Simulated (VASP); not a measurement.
Calculation: PBE GGA, VASP's PBE PAW potentials (set 64) (plane waves; VASP).

A VASP calculation is set up with these files.

### INCAR
```
! general
SYSTEM   = K2S
PREC     = Accurate
ENCUT    = 400
LREAL    = .FALSE.   ! projection in real space or not
LASPH    = .TRUE.   ! aspherical one-centre terms

! electronic loop
EDIFF    = 1E-8   ! SCF stop (eV)
NELM     = 100   ! most electronic steps
ALGO     = Normal

! smearing
ISMEAR   = 0
SIGMA    = 0.01   ! width (eV)

! functional
GGA      = PE   ! PBE

! ions
IBRION   = 8
NSW      = 1

! output
LWAVE    = .FALSE.
LCHARG   = .FALSE.

! other
LEPSILON = .TRUE.
```

### KPOINTS
```
Automatic mesh
0
Gamma
5 5 5
0 0 0
```

File POSCAR:
```
K2S
1.0
  0.0000000000   3.7297298228   3.7297298228
  3.7297298228   0.0000000000   3.7297298228
  3.7297298228   3.7297298228   0.0000000000
K S
2 1
Cartesian
  1.8648649114   1.8648649114   1.8648649114
  5.5945947342   5.5945947342   5.5945947342
  3.7297298228   3.7297298228   0.0000000000
```

POTCAR, in this order: K_sv S (PBE.64 set). Program: vasp_std.

Output of the run:

OUTCAR:
```


 HEAD OF MICROSCOPIC STATIC DIELECTRIC TENSOR (INDEPENDENT PARTICLE, excluding Hartree and local field effects)
 ------------------------------------------------------
           3.510187     0.000000    -0.000000
           0.000000     3.510187     0.000000
           0.000000     0.000000     3.510187
 ------------------------------------------------------

 MACROSCOPIC STATIC DIELECTRIC TENSOR (including local field effects in DFT)
 ------------------------------------------------------
           3.104748    -0.000000    -0.000000
           0.000000     3.104748    -0.000000
           0.000000    -0.000000     3.104748
 ------------------------------------------------------

 PIEZOELECTRIC TENSOR (including local field effects)  for field in x, y, z        (e  Angst)
          XX          YY          ZZ          XY          YZ          ZX
  --------------------------------------------------------------------------------
  x     0.00000     0.00000     0.00000     0.00000     0.00000     0.00000
  y     0.00000     0.00000     0.00000     0.00000     0.00000     0.00000
  z     0.00000     0.00000     0.00000     0.00000     0.00000     0.00000

 PIEZOELECTRIC TENSOR (including local field effects)  for field in x, y, z        (C/m^2)
          XX          YY          ZZ          XY          YZ          ZX
  --------------------------------------------------------------------------------
  x     0.00000     0.00000     0.00000     0.00000     0.00000     0.00000
  y     0.00000     0.00000     0.00000     0.00000     0.00000     0.00000
  z     0.00000     0.00000     0.00000     0.00000     0.00000     0.00000

 BORN EFFECTIVE CHARGES (including local field effects) (in |e|, cummulative output)
 ---------------------------------------------------------------------------------
 ion    1
    1     0.97820     0.00000     0.00000
    2     0.00000     0.97820     0.00000
    3     0.00000     0.00000     0.97820
 ion    2
    1     0.97820     0.00000     0.00000
    2     0.00000     0.97820     0.00000
    3     0.00000     0.00000     0.97820
 ion    3
    1    -1.95640     0.00000    -0.00000
    2     0.00000    -1.95640    -0.00000
    3    -0.00000     0.00000    -1.95640

   1 f  =    4.707614 THz    29.578813 2PiTHz  157.029113 cm-1    19.469120 meV

   2 f  =    4.707614 THz    29.578813 2PiTHz  157.029113 cm-1    19.469120 meV

   3 f  =    4.707614 THz    29.578813 2PiTHz  157.029113 cm-1    19.469120 meV

   4 f  =    3.716228 THz    23.349749 2PiTHz  123.960023 cm-1    15.369077 meV

   5 f  =    3.716228 THz    23.349749 2PiTHz  123.960023 cm-1    15.369077 meV

   6 f  =    3.716228 THz    23.349749 2PiTHz  123.960023 cm-1    15.369077 meV

   7 f/i=    0.007454 THz     0.046834 2PiTHz    0.248636 cm-1     0.030827 meV

   8 f/i=    0.007454 THz     0.046834 2PiTHz    0.248636 cm-1     0.030827 meV

   9 f/i=    0.007454 THz     0.046834 2PiTHz    0.248636 cm-1     0.030827 meV

 MACROSCOPIC STATIC DIELECTRIC TENSOR IONIC CONTRIBUTION
 ------------------------------------------------------
           3.235844     0.000000    -0.000000
           0.000000     3.235844     0.000000
          -0.000000     0.000000     3.235844
 ------------------------------------------------------

 ELASTIC MODULI CONTR FROM IONIC RELAXATION (kBar)
 Direction    XX          YY          ZZ          XY          YZ          ZX
 --------------------------------------------------------------------------------
 XX          -0.0000      0.0000      0.0000     -0.0000      0.0000     -0.0000
 YY           0.0000     -0.0000     -0.0000     -0.0000     -0.0000     -0.0000
 ZZ           0.0000     -0.0000     -0.0000      0.0000     -0.0000     -0.0000
 XY          -0.0000     -0.0000      0.0000    -19.8430      0.0000     -0.0000
 YZ           0.0000     -0.0000     -0.0000      0.0000    -19.8430     -0.0000
 ZX          -0.0000     -0.0000     -0.0000     -0.0000     -0.0000    -19.8430
 --------------------------------------------------------------------------------

 PIEZOELECTRIC TENSOR IONIC CONTR  for field in x, y, z        (C/m^2)
          XX          YY          ZZ          XY          YZ          ZX
  --------------------------------------------------------------------------------
  x    -0.00000     0.00000     0.00000     0.00000     0.00000     0.00000
  y     0.00000     0.00000    -0.00000     0.00000     0.00000    -0.00000
  z    -0.00000     0.00000     0.00000     0.00000     0.00000    -0.00000
```
(Selected blocks of OUTCAR.)

The dielectric response may not be converged in the k-mesh; for small gaps it tends to come out too large.

The compound is K2S in the antifluorite structure. It was relaxed first.
